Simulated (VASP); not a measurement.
Set up this calculation in VASP 6.6.1, as the native input.

```yaml
Task: single point
Functional: PBEsol
Potentials_or_basis: VASP PAW PBE potentials, release 64 (Er, O)
Cutoff: 520 eV
k_mesh: 7 × 7 × 7
Occupations: gaussian, width 0.05 eV
Spin: collinear spin, ferromagnetic start
Starting_moments: "[3.0, 0.0] μB"
Hubbard_terms: Er f U = 2 eV
Further_INCAR_settings: ALGO = Normal; EDIFF = 1e-06; NBANDS = 25
```

The structure of ErO lies in POSCAR:

```
ErO
1.0
    2.7442915000      0.0000000000      0.0000000000
    0.0000000000      2.7442915000      0.0000000000
    0.0000000000      0.0000000000      2.7442915000
Er O
1 1
Direct
    0.0000000000      0.0000000000      0.0000000000
    0.5000000000      0.5000000000      0.5000000000
```

The cell comes from a database or a generator and needn't be the stable form of this composition.

These files were run (other wordings do the same):

INCAR

```
SYSTEM = ErO
  PREC = Accurate
  ENCUT = 520
  EDIFF = 1E-6
  ISMEAR = 0
  SIGMA = 0.05
  LREAL = .False.
  LASPH = .True.
  NELM = 120
  ALGO = Normal
  ISIF = 2
  LWAVE = .False.
  LCHARG = .False.
  ISPIN = 2
  MAGMOM = 3 0
  LORBIT = 11
  LMAXMIX = 6
  LDAU = .True.
  LDAUTYPE = 2
  LDAUL = 3 -1
  LDAUU = 2 0
  LDAUJ = 0 0
  LDAUPRINT = 1
  GGA = PS
  NBANDS = 25
```

KPOINTS

```
regular mesh
0
Gamma
  7 7 7
  0 0 0
```

Potentials or basis: VASP PAW PBE potentials, release 64 (Er, O).

The run is started by

```sh
$ cat potpaw_PBE.64/Er/POTCAR potpaw_PBE.64/O/POTCAR > POTCAR
$ mpirun -np 1 vasp_std > vasp.out
```

Results of the run:

```json
{
  "Pressure": "38.7 GPa",
  "Band gap on the k mesh": "none (metal or under the smearing width)",
  "Net moment": "2.20 μB per cell",
  "Site moments": "Er +2.22; O +0.02 μB",
  "Valence electrons inside the program's atomic spheres": "Er 20.11; O 5.07"
}
```

Caveat: the magnetic or orbital state may not be the lowest; the pressure on the cell as given is tens of GPa; the PAW data sets were made with another functional, which shifts forces and pressure a little; spin-orbit coupling is left out, which moves the levels of the heavy elements.

It took 30 s on 1 thread of Intel(R) Xeon(R) 6975P-C (Granite Rapids), on a shared host, peak memory 0.15 GiB.
